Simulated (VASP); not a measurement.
# AlSiCN (an interface model) in VASP: a series of runs

Runs on AlSiCN (an interface model). Level: PBE. Tasks: relaxation of cell and atoms, electrostatic potential.

Program: VASP 6.6.1. These are calculated values, not measurements. Logs are shortened: lines on timing, memory, paths and dates and some standing lists are left out, and cuts for length are marked.

## Step 1: The crystal as given

The cell holds a interface, 32 atoms: a = 3.089 Å, b = 4.368 Å, c = 24.622 Å, α = 90.00°, β = 90.00°, γ = 90.00°.

## Step 2: Relaxation of cell and atoms, PBE

Input file INCAR:

```
ALGO     = Normal         # electronic algorithm
EDIFF    = 1E-6           # SCF threshold, eV
EDIFFG   = -0.02          # ionic threshold
ENCUT    = 600            # plane-wave cutoff, eV
GGA      = PE             # functional
IBRION   = 2              # ionic algorithm
ISIF     = 3              # what is computed and relaxed
ISMEAR   = 0              # smearing method
KPAR     = 8            
LASPH    = True           # aspherical terms in the spheres
LATTICE_CONSTRAINTS= .FALSE. .FALSE. .TRUE.
LCHARG   = False          # write CHGCAR
LREAL    = False          # projectors in reciprocal space
LWAVE    = False          # write WAVECAR
NELM     = 100            # most SCF steps
NSW      = 60             # ionic steps
PREC     = Accurate       # precision mode
SIGMA    = 0.05           # smearing width, eV
```

Input file KPOINTS:

```
k-points
0
Gamma
  7 5 1
```

Input file POSCAR:

```
AlSiCN
1.0
    3.0886333127      0.0000000000      0.0000000000
    0.0000000000      4.3679871200      0.0000000000
    0.0000000000      0.0000000000     24.6221563762
Al N Si C
8 8 8 8
Direct
    0.0000000000      0.0000000000      0.0000000000
    0.5000000000      0.5000000000      0.0627206095
    0.0000000000      0.0000000000      0.1254412191
    0.5000000000      0.5000000000      0.1881618286
    0.0000000000      0.0000000000      0.2508824382
    0.5000000000      0.5000000000      0.3136030477
    0.0000000000      0.0000000000      0.3763236573
    0.5000000000      0.5000000000      0.4390442668
    0.0000000000      0.2500000000      0.0627206095
    0.5000000000      0.7500000000      0.0000000000
    0.0000000000      0.2500000000      0.1881618286
    0.5000000000      0.7500000000      0.1254412191
    0.0000000000      0.2500000000      0.3136030477
    0.5000000000      0.7500000000      0.2508824382
    0.0000000000      0.2500000000      0.4390442668
    0.5000000000      0.7500000000      0.3763236573
    0.0000000000      0.0000000000      0.5017648764
    0.5000000000      0.5000000000      0.5640442668
    0.0000000000      0.0000000000      0.6263236573
    0.5000000000      0.5000000000      0.6886030477
    0.0000000000      0.0000000000      0.7508824382
    0.5000000000      0.5000000000      0.8131618286
    0.0000000000      0.0000000000      0.8754412191
    0.5000000000      0.5000000000      0.9377206095
    0.0000000000      0.2500000000      0.5640442668
    0.5000000000      0.7500000000      0.5017648764
    0.0000000000      0.2500000000      0.6886030477
    0.5000000000      0.7500000000      0.6263236573
    0.0000000000      0.2500000000      0.8131618286
    0.5000000000      0.7500000000      0.7508824382
    0.0000000000      0.2500000000      0.9377206095
    0.5000000000      0.7500000000      0.8754412191
```

Potentials or basis: VASP PAW PBE potentials, release 64 (Al, N, Si, C).

Run with:

```
$ cat potpaw_PBE.64/Al/POTCAR potpaw_PBE.64/N/POTCAR potpaw_PBE.64/Si/POTCAR potpaw_PBE.64/C/POTCAR > POTCAR
$ mpirun -np 8 vasp_std > vasp.out
```

OUTCAR:

```text
EDIFF = 1E-6
   EDIFFG = -0.02
   ENCUT = 600
   GGA = PE
   IBRION = 2
   ISIF = 3
   ISMEAR = 0
   LASPH = True
   LREAL = False
   NELM = 100
   NSW = 60
   PREC = Accurate

 ion  position               nearest neighbor table
   1  0.000  0.000  0.000-  31 1.88   9 1.89  10 1.89  10 1.89  23 3.07  24 3.08  24 3.08  24 3.08
                            24 3.08   2 3.09   2 3.09   2 3.09   2 3.09   3 3.09
   2  0.500  0.500  0.063-  10 1.89   9 1.89   9 1.89  12 1.89  24 3.08   1 3.09   1 3.09   1 3.09
                             1 3.09   4 3.09   3 3.09   3 3.09   3 3.09   3 3.09
   3  0.000  0.000  0.125-  11 1.89  12 1.89  12 1.89   9 1.89   4 3.09   4 3.09   4 3.09   4 3.09
                             1 3.09   5 3.09   2 3.09   2 3.09   2 3.09   2 3.09
   4  0.500  0.500  0.188-  12 1.89  11 1.89  11 1.89  14 1.89   3 3.09   3 3.09   3 3.09   3 3.09
                             6 3.09   2 3.09   5 3.09   5 3.09   5 3.09   5 3.09
   5  0.000  0.000  0.251-  13 1.89  14 1.89  14 1.89  11 1.89   6 3.09   6 3.09   6 3.09   6 3.09
                             7 3.09   3 3.09   4 3.09   4 3.09   4 3.09   4 3.09
   6  0.500  0.500  0.314-  14 1.89  13 1.89  13 1.89  16 1.89   5 3.09   5 3.09   5 3.09   5 3.09
                             4 3.09   8 3.09   7 3.09   7 3.09   7 3.09   7 3.09
   7  0.000  0.000  0.376-  15 1.89  16 1.89  16 1.89  13 1.89   8 3.09   8 3.09   8 3.09   8 3.09
                             5 3.09  17 3.09   6 3.09   6 3.09   6 3.09   6 3.09
   8  0.500  0.500  0.439-  16 1.89  15 1.89  15 1.89  26 1.89  18 3.08   7 3.09   7 3.09   7 3.09
                             7 3.09   6 3.09  17 3.09  17 3.09  17 3.09  17 3.09
   9  0.000  0.250  0.063-   1 1.89   2 1.89   2 1.89   3 1.89
[... 17 lines left out ...]
  22  0.500  0.500  0.813-  30 1.88  32 1.88  29 1.89  29 1.89  24 3.07  20 3.07  21 3.08  21 3.08
                            21 3.08  21 3.08  23 3.08  23 3.08  23 3.08  23 3.08
  23  0.000  0.000  0.875-  31 1.88  29 1.88  32 1.89  32 1.89  21 3.07   1 3.07  24 3.08  24 3.08
                            24 3.08  24 3.08  22 3.08  22 3.08  22 3.08  22 3.08
  24  0.500  0.500  0.938-  32 1.88  10 1.88  31 1.89  31 1.89  22 3.07   2 3.08  23 3.08  23 3.08
                            23 3.08  23 3.08   1 3.08   1 3.08   1 3.08   1 3.08
  25  0.000  0.250  0.564-  17 1.88  19 1.88  18 1.89  18 1.89
  26  0.500  0.750  0.502-  18 1.88  17 1.89  17 1.89   8 1.89
  27  0.000  0.250  0.689-  19 1.88  21 1.88  20 1.89  20 1.89
  28  0.500  0.750  0.626-  20 1.88  18 1.88  19 1.89  19 1.89
  29  0.000  0.250  0.813-  21 1.88  23 1.88  22 1.89  22 1.89
  30  0.500  0.750  0.751-  22 1.88  20 1.88  21 1.89  21 1.89
  31  0.000  0.250  0.938-  23 1.88   1 1.88  24 1.89  24 1.89
  32  0.500  0.750  0.875-  24 1.88  22 1.88  23 1.89  23 1.89

  LATTYP: Found a simple orthorhombic cell.
 ALAT       =     3.0886333127
 B/A-ratio  =     1.4142135624
 C/A-ratio  =     7.9718613003

  Lattice vectors:

 A1 = (   3.0886333127,   0.0000000000,   0.0000000000)
 A2 = (   0.0000000000,   4.3679871200,   0.0000000000)
 A3 = (   0.0000000000,   0.0000000000,  24.6221563762)

Analysis of symmetry for initial positions (statically):
=====================================================================
 Subroutine PRICEL returns:
 Original cell was already a primitive cell.

 Routine SETGRP: Setting up the symmetry group for a
 simple orthorhombic supercell.

 Subroutine GETGRP returns: Found  2 space group operations
 (whereof  2 operations were pure point group operations)
 out of a pool of  8 trial point group operations.

The static configuration has the point symmetry C_1h.

Analysis of symmetry for dynamics (positions and initial velocities):
=====================================================================
 Subroutine PRICEL returns:
 Original cell was already a primitive cell.

 Routine SETGRP: Setting up the symmetry group for a
 simple orthorhombic supercell.

 Subroutine GETGRP returns: Found  2 space group operations
 (whereof  2 operations were pure point group operations)
 out of a pool of  8 trial point group operations.

The dynamic configuration has the point symmetry C_1h.

 Subroutine INISYM returns: Found  2 space group operations
 (whereof  2 operations are pure point group operations),
 and found     1 'primitive' translations

----------------------------------------------------------------------------------------

                                     Primitive cell

  volume of cell :     332.1802

  direct lattice vectors                    reciprocal lattice vectors
     3.088633313  0.000000000  0.000000000     0.323767796  0.000000000  0.000000000
     0.000000000  4.367987120  0.000000000     0.000000000  0.228938404  0.000000000
[... 106 lines left out ...]
  0.000000  0.200000  0.000000      2.000000
  0.142857  0.200000  0.000000      4.000000
  0.285714  0.200000  0.000000      4.000000
  0.428571  0.200000  0.000000      4.000000
  0.000000  0.400000  0.000000      2.000000
  0.142857  0.400000  0.000000      4.000000
  0.285714  0.400000  0.000000      4.000000
  0.428571  0.400000  0.000000      4.000000
   k-points           NKPTS =     12   k-points in BZ     NKDIM =     12   number of bands    NBANDS=     81
   number of dos      NEDOS =    301   number of ions     NIONS =     32
   total plane-waves  NPLWV = 201600
   dimension x,y,z NGX =    28 NGY =   36 NGZ =  200
   dimension x,y,z NGXF=    56 NGYF=   72 NGZF=  400
   ions per type =               8   8   8   8
   NGX,Y,Z   is equivalent  to a cutoff of  15.07, 13.70, 13.50 a.u.
   NGXF,Y,Z  is equivalent  to a cutoff of  30.14, 27.40, 27.01 a.u.
 SYSTEM =  unknown system
   PREC   = accura    normal or accurate (medium, high low for compatibility)
   ISTART =      0    job   : 0-new  1-cont  2-samecut
   ICHARG =      2    charge: 1-file 2-atom 10-const
   ISPIN  =      1    spin polarized calculation?
   LNONCOLLINEAR =      F non collinear calculations
   LSORBIT =      F    spin-orbit coupling
   LASPH  =      T    aspherical Exc in radial PAW
   ENCUT  =  600.0 eV  44.10 Ry    6.64 a.u.   6.17  8.72 49.18*2*pi/ulx,y,z
   NELM   =    100;   NELMIN=  2; NELMDL= -5     # of ELM steps
   EDIFF  = 0.1E-05   stopping-criterion for ELM
   LREAL  =      F    real-space projection
   EDIFFG = -.2E-01   stopping-criterion for IOM
   NSW    =     60    number of steps for IOM
   IBRION =      2    ionic relax: 0-MD 1-quasi-New 2-CG
   NFREE  =      1    steps in history (QN), initial steepest desc. (CG)
   ISIF   =      3    stress and relaxation
   ISYM   =      2    0-nonsym 1-usesym 2-fastsym
   POTIM  = 0.5000    time-step for ionic-motion
   TEBEG  =    0.0;   TEEND  =   0.0 temperature during run
   PSTRESS=    0.0 pullay stress
   NELECT =     128.0000    total number of electrons
   NUPDOWN=      -1.0000    fix difference up-down
   EMIN   =  10.00;   EMAX   =-10.00  energy-range for DOS
   EFERMI =   0.00;   METHOD = LEGACY
   ISMEAR =     0;   SIGMA  =   0.05  broadening in eV -4-tet -1-fermi 0-gaus
   EFERMI_NEDOS =   21; number of points for ismear=-14 and -15
   IALGO  =     38    algorithm
   IMIX   =      4    mixing-type and parameters
     AMIX     =   0.40;   BMIX     =  1.00
     AMIX_MAG =   1.60;   BMIX_MAG =  1.00
  volume/ion in A,a.u.               =      10.38        70.05
  Fermi-wavevector in a.u.,A,eV,Ry     =   1.191297  2.251226 19.309248  1.419190
  Thomas-Fermi vector in A             =   2.327362
   LORBIT       =      0    0 simple, 1 ext, 2 COOP (PROOUT), +10 PAW based schemes
   GGA     = PE    functional components
   LHFCALC =     F    Hartree Fock is set to
   AEXX    =    0.0000 exact exchange contribution
   IVDW    =     0    specifies the selected vdW correction
   LEPSILON=     F    determine dielectric tensor
   LRPA    =     F    only Hartree local field effects (RPA)
 conjugate gradient relaxation of ions
 non-spin polarized calculation
 Gauss-broadening in eV      SIGMA  =   0.05
  energy-cutoff  :      600.00
  volume of cell :      332.18
 maximum number of plane-waves:     11122
 NGX is ok and might be reduce to    28
   NGX = 13   NGY = 17   NGZ = 99

--------------------------------------- Ionic step        1  -------------------------------------------

 number of electron     127.9999988 magnetization

 Free energy of the ion-electron system (eV)
  ---------------------------------------------------
  ext. energy  EPLUGINS =         0.00000000
  ---------------------------------------------------
  free energy    TOTEN  =      -238.46530943 eV

  energy without entropy =     -238.46530943  energy(sigma->0) =     -238.46530943

------------------------ aborting loop because EDIFF is reached ----------------------------------------

  FORCE on cell =-STRESS in cart. coord.  units (eV):
  Direction    XX          YY          ZZ          XY          YZ          ZX
  --------------------------------------------------------------------------------------
  -------------------------------------------------------------------------------------
  Total        6.1851441      7.4600144     10.6050617      0.0000000     -0.0542658      0.0000000
  in kB       29.8322919     35.9812677     51.1505136      0.0000000     -0.2617356      0.0000000
  external PRESSURE =      38.9880244 kB  Pullay stress =       0.0000000 kB
[... 179 lines left out ...]
  FREE ENERGIE OF THE ION-ELECTRON SYSTEM (eV)
  ---------------------------------------------------
  free  energy   TOTEN  =      -238.6864027385 eV

  energy  without entropy=     -238.6864027385  energy(sigma->0) =     -238.68640274

[... ionic steps 4 to 21 ...]

--------------------------------------- Ionic step       22  -------------------------------------------

 number of electron     127.9999996 magnetization

------------------------ aborting loop because EDIFF is reached ----------------------------------------
[... 127 lines left out ...]
--------------------------------------- Ionic step       24  -------------------------------------------

 number of electron     127.9999996 magnetization

 Free energy of the ion-electron system (eV)
  ---------------------------------------------------
  ext. energy  EPLUGINS =         0.00000000
  ---------------------------------------------------
  free energy    TOTEN  =      -238.81727365 eV

  energy without entropy =     -238.81727365  energy(sigma->0) =     -238.81727365

 E-fermi :   8.0238     XC(G=0): -11.1001

 val. band max:        7.7905636180   @ k =   0.0000   0.0000   0.0000
 cond. band min:       9.2462019811   @ k =   0.0000   0.0000   0.0000
 fundamental gap:      1.4556383631
 Fermi energy:         8.0238431323

 k-point     1 :       0.0000    0.0000    0.0000
  band No.  band energies     occupation
      1      -8.7904      2.00000
      2      -8.6110      2.00000
      3      -8.2671      2.00000
      4      -7.7781      2.00000
      5      -7.3771      2.00000
      6      -7.1025      2.00000
[... 937 lines left out ...]
     75      13.0587      0.00000
     76      13.2152      0.00000
 [bands above 76 left out]

------------------------ aborting loop because EDIFF is reached ----------------------------------------

  FORCE on cell =-STRESS in cart. coord.  units (eV):
  Direction    XX          YY          ZZ          XY          YZ          ZX
  --------------------------------------------------------------------------------------
  -------------------------------------------------------------------------------------
  Total        5.8820080      4.6487902     -0.0316123      0.0000000      0.0011077      0.0000000
  in kB       28.0793111     22.1922219     -0.1509098      0.0000000      0.0052881      0.0000000
  external PRESSURE =      16.7068744 kB  Pullay stress =       0.0000000 kB
[... 47 lines left out ...]
  FREE ENERGIE OF THE ION-ELECTRON SYSTEM (eV)
  ---------------------------------------------------
  free  energy   TOTEN  =      -238.8172736459 eV

  energy  without entropy=     -238.8172736459  energy(sigma->0) =     -238.81727365

 reached required accuracy - stopping structural energy minimisation
```

Wall time 65 min (8 MPI ranks of AMD EPYC 7R43 (Zen 3), shared host); peak memory 0.71 GiB.

Results:

* Free energy: -238.8173 eV
* Relaxed volume: 10.49 Å³/atom
* Relaxed cell: a = 3.089 Å, b = 4.368 Å, c = 24.877 Å, α = 90.00°, β = 90.00°, γ = 90.00°
* Space group after relaxing (to 0.05 Å): Pmn2_1 (No. 31)
* Energy gained by relaxing: 11.0 meV/atom
* Ionic steps: 24
* Pressure after relaxing: 1.7 GPa
* Largest force after relaxing: 0.019 eV/Å
* Band gap on the k mesh: 1.46 eV, direct

Forces on the atoms (eV/Å):
```
Al   0.000  0.000  0.014
Al   0.000 -0.009  0.003
Al   0.000 -0.004  0.002
Al   0.000 -0.010  0.004
Al   0.000 -0.010 -0.007
Al   0.000 -0.005 -0.006
Al   0.000 -0.008 -0.006
Al   0.000  0.002 -0.015
N    0.000  0.000  0.002
N    0.000  0.001  0.009
N    0.000 -0.007 -0.018
N    0.000  0.007 -0.003
N    0.000  0.007  0.000
N    0.000 -0.006  0.015
N    0.000  0.000 -0.009
N    0.000  0.000 -0.005
Si   0.000  0.011 -0.005
Si   0.000  0.000 -0.006
Si   0.000 -0.012 -0.001
Si   0.000 -0.006  0.000
Si   0.000 -0.006  0.002
Si   0.000 -0.012  0.003
Si   0.000  0.000  0.008
Si   0.000  0.012  0.006
C    0.000  0.003  0.001
C    0.000  0.016 -0.005
C    0.000  0.009 -0.001
C    0.000 -0.001  0.002
C    0.000 -0.001 -0.001
C    0.000  0.009  0.004
C    0.000  0.017  0.006
C    0.000  0.003  0.001
```

Step by step:
```csv
step,energy change (eV),largest force (eV/Å),pressure (GPa),volume (Å³)
1,0.0000,1.7247,3.90,332.18
2,-0.1559,1.0470,0.62,337.49
3,-0.2211,0.5399,1.69,335.57
4,-0.2689,0.3034,1.44,335.99
5,-0.2697,0.2558,1.47,335.94
6,-0.2885,0.1747,1.65,335.64
7,-0.2894,0.1995,1.70,335.56
8,-0.3032,0.1403,1.68,335.60
9,-0.3040,0.1851,1.68,335.61
10,-0.3125,0.1148,1.72,335.54
11,-0.3145,0.1801,1.76,335.48
12,-0.3217,0.1438,1.76,335.47
13,-0.3288,0.1469,1.78,335.44
14,-0.3361,0.1345,1.68,335.60
15,-0.3408,0.1396,1.52,335.87
16,-0.3466,0.1049,1.58,335.76
17,-0.3481,0.0886,1.64,335.68
18,-0.3507,0.0481,1.73,335.53
19,-0.3507,0.0474,1.75,335.51
20,-0.3514,0.0307,1.68,335.60
21,-0.3514,0.0312,1.68,335.61
22,-0.3517,0.0242,1.67,335.62
23,-0.3517,0.0323,1.67,335.63
24,-0.3520,0.0191,1.67,335.62
```

Final structure:
```cif
data_structure
_symmetry_space_group_name_H-M 'P 1'
_symmetry_Int_Tables_number 1
_cell_length_a 3.0886
_cell_length_b 4.3680
_cell_length_c 24.8772
_cell_angle_alpha 90.000
_cell_angle_beta 90.000
_cell_angle_gamma 90.000
_cell_volume 335.62
loop_
_atom_site_label
_atom_site_type_symbol
_atom_site_fract_x
_atom_site_fract_y
_atom_site_fract_z
_atom_site_occupancy
Al1 Al 0.00000 0.99240 0.99926 1
Al2 Al 0.50000 0.48199 0.06239 1
Al3 Al 0.00000 0.98290 0.12565 1
Al4 Al 0.50000 0.48309 0.18811 1
Al5 Al 0.00000 0.98308 0.25123 1
Al6 Al 0.50000 0.48289 0.31368 1
Al7 Al 0.00000 0.98195 0.37692 1
Al8 Al 0.50000 0.49236 0.44002 1
N1 N 0.00000 0.23107 0.06323 1
N2 N 0.50000 0.73164 0.99885 1
N3 N 0.00000 0.23144 0.18847 1
N4 N 0.50000 0.73119 0.12514 1
N5 N 0.00000 0.23121 0.31419 1
N6 N 0.50000 0.73144 0.25087 1
N7 N 0.00000 0.23168 0.44042 1
N8 N 0.50000 0.73110 0.37607 1
Si1 Si 0.00000 0.00794 0.50234 1
Si2 Si 0.50000 0.51841 0.56423 1
Si3 Si 0.00000 0.01786 0.62606 1
Si4 Si 0.50000 0.51812 0.68863 1
Si5 Si 0.00000 0.01813 0.75057 1
Si6 Si 0.50000 0.51787 0.81315 1
Si7 Si 0.00000 0.01842 0.87499 1
Si8 Si 0.50000 0.50794 0.93690 1
C1 C 0.00000 0.26813 0.56335 1
C2 C 0.50000 0.76861 0.50282 1
C3 C 0.00000 0.26776 0.68828 1
C4 C 0.50000 0.76747 0.62654 1
C5 C 0.00000 0.26746 0.81266 1
C6 C 0.50000 0.76775 0.75092 1
C7 C 0.00000 0.26856 0.93643 1
C8 C 0.50000 0.76811 0.87587 1
```

(Part 1 of 2 ends here.)
